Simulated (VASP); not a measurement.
These are r2SCAN meta-GGA, VASP's PBE PAW potentials (set 64) (plane waves; VASP) values and carry that method's errors.

Input for VASP

### POSCAR
```
Ni
1
    4.8777503969    -0.0000000000     0.0000000000
   -1.2194375992     2.1121283641     0.0000000000
    0.0000000000    -0.0000000000     4.0821549035
Ni
4
Direct
  0.1666665000   0.6666670000   0.2500000000
  0.6666665000   0.6666670000   0.2500000000
  0.3333335000   0.3333330000   0.7500000000
  0.8333335000   0.3333330000   0.7500000000
```

KPOINTS:
```
Automatic mesh
0
Gamma
9 18 10
0 0 0
```

**INCAR**
```
SYSTEM = Ni
PREC = Accurate
ENCUT = 400
EDIFF = 1E-6
NELM = 100
ALGO = Normal
LREAL = .FALSE.
LASPH = .TRUE.
ISMEAR = 0
SIGMA = 0.05
METAGGA = R2SCAN
LMIXTAU = .TRUE.
LMAXMIX = 4
ISPIN = 2
LORBIT = 11
LWAVE = .FALSE.
LCHARG = .FALSE.
ISIF = 2
```

POTCAR, in this order: Ni (PBE.64 set). Program: vasp_std. The INCAR's line for the starting moments is left out here: it sets 0.7, -0.7, 0.7 and -0.7 μB on the four atoms in order, an antiferromagnetic start.

The resulting files:

**OSZICAR**
```
       N       E                     dE             d eps       ncg     rms          rms(c)
DAV:   1     0.198417912857E+03    0.19842E+03   -0.16506E+04 28912   0.211E+03
DAV:   2    -0.440096522201E+02   -0.24243E+03   -0.23734E+03 30040   0.378E+02
DAV:   3    -0.564965161294E+02   -0.12487E+02   -0.12149E+02 29752   0.121E+02
DAV:   4    -0.566917925977E+02   -0.19528E+00   -0.19337E+00 31768   0.141E+01
DAV:   5    -0.566968174846E+02   -0.50249E-02   -0.50245E-02 37056   0.184E+00    0.213E+01
DAV:   6    -0.495173438804E+02    0.71795E+01   -0.66751E+01 28960   0.126E+02    0.156E+01
DAV:   7    -0.472719740252E+02    0.22454E+01   -0.11847E+01 28968   0.515E+01    0.404E+00
DAV:   8    -0.472533657894E+02    0.18608E-01   -0.21875E-01 30960   0.572E+00    0.247E+00
DAV:   9    -0.472474398220E+02    0.59260E-02   -0.15996E-02 32144   0.159E+00    0.104E+00
DAV:  10    -0.472403695420E+02    0.70703E-02   -0.28032E-02 32112   0.236E+00    0.165E-01
DAV:  11    -0.472406843271E+02   -0.31479E-03   -0.31954E-03 33104   0.725E-01    0.134E-01
DAV:  12    -0.472406892324E+02   -0.49053E-05   -0.45325E-04 30360   0.327E-01    0.503E-02
DAV:  13    -0.472407227194E+02   -0.33487E-04   -0.12617E-04 46440   0.218E-01    0.245E-02
DAV:  14    -0.472407291228E+02   -0.64034E-05   -0.19838E-05 32968   0.579E-02    0.151E-02
DAV:  15    -0.472407275278E+02    0.15950E-05   -0.34947E-06 14944   0.302E-02    0.925E-03
DAV:  16    -0.472407233276E+02    0.42001E-05   -0.98494E-06 24768   0.469E-02    0.458E-03
DAV:  17    -0.472407230869E+02    0.24078E-06   -0.21164E-06 15328   0.172E-02
   1 F= -.47240723E+02 E0= -.47233798E+02  d E =-.138502E-01  mag=     0.0000
```

File OUTCAR:
```
------------------------ aborting loop because EDIFF is reached ----------------------------------------
  FORCE on cell =-STRESS in cart. coord.  units (eV):
  Direction    XX          YY          ZZ          XY          YZ          ZX
  --------------------------------------------------------------------------------------
  Total        0.3675389      0.0079400     -0.9862044      0.3114219      0.0000000      0.0000000
  in kB       14.0018230      0.3024833    -37.5706007     11.8639790      0.0000000      0.0000000
  external PRESSURE =      -7.7554315 kB  Pullay stress =       0.0000000 kB
  volume of cell :       42.06
      direct lattice vectors                 reciprocal lattice vectors
     4.877750397  0.000000000  0.000000000     0.205012540  0.118364018  0.000000000
    -1.219437599  2.112128364  0.000000000     0.000000000  0.473456073  0.000000000
     0.000000000  0.000000000  4.082154904     0.000000000  0.000000000  0.244968656
 POSITION                                       TOTAL-FORCE (eV/Angst)
 -----------------------------------------------------------------------------------
     -0.00000      1.40809      1.02054         0.132605      0.076560      0.000000
      2.43887      1.40809      1.02054         0.132605      0.076560      0.000000
      1.21944      0.70404      3.06162        -0.132605     -0.076560      0.000000
      3.65831      0.70404      3.06162        -0.132605     -0.076560      0.000000
 -----------------------------------------------------------------------------------
    total drift:                                0.000004     -0.000002     -0.000046
  FREE ENERGIE OF THE ION-ELECTRON SYSTEM (eV)
  ---------------------------------------------------
  free  energy   TOTEN  =       -47.2407230869 eV

  energy  without entropy=      -47.2268729156  energy(sigma->0) =      -47.23379800

 total charge

# of ion       s       p       d       tot
------------------------------------------
    1        0.523   0.539   8.350   9.412
    2        0.523   0.539   8.350   9.412
    3        0.523   0.539   8.350   9.412
    4        0.523   0.539   8.350   9.412
--------------------------------------------------
tot          2.092   2.157  33.398  37.647

 magnetization (x)

# of ion       s       p       d       tot
------------------------------------------
    1       -0.001  -0.001   0.492   0.490
    2        0.001   0.001  -0.492  -0.490
    3       -0.001  -0.001   0.492   0.490
    4        0.001   0.001  -0.492  -0.490
--------------------------------------------------
tot          0.000   0.000   0.000   0.000
```
(Selected blocks of OUTCAR.)

The antiferromagnetic order was imposed, in a cell doubled along its first axis. Nickel's ground state is ferromagnetic, so these values aren't those of the ground state.

The structure comes from a computed database's Ni entry (P6_3/mmc); how it stands against other phases isn't given here. It was relaxed first, but not again in this magnetic order, so forces and stress remain.
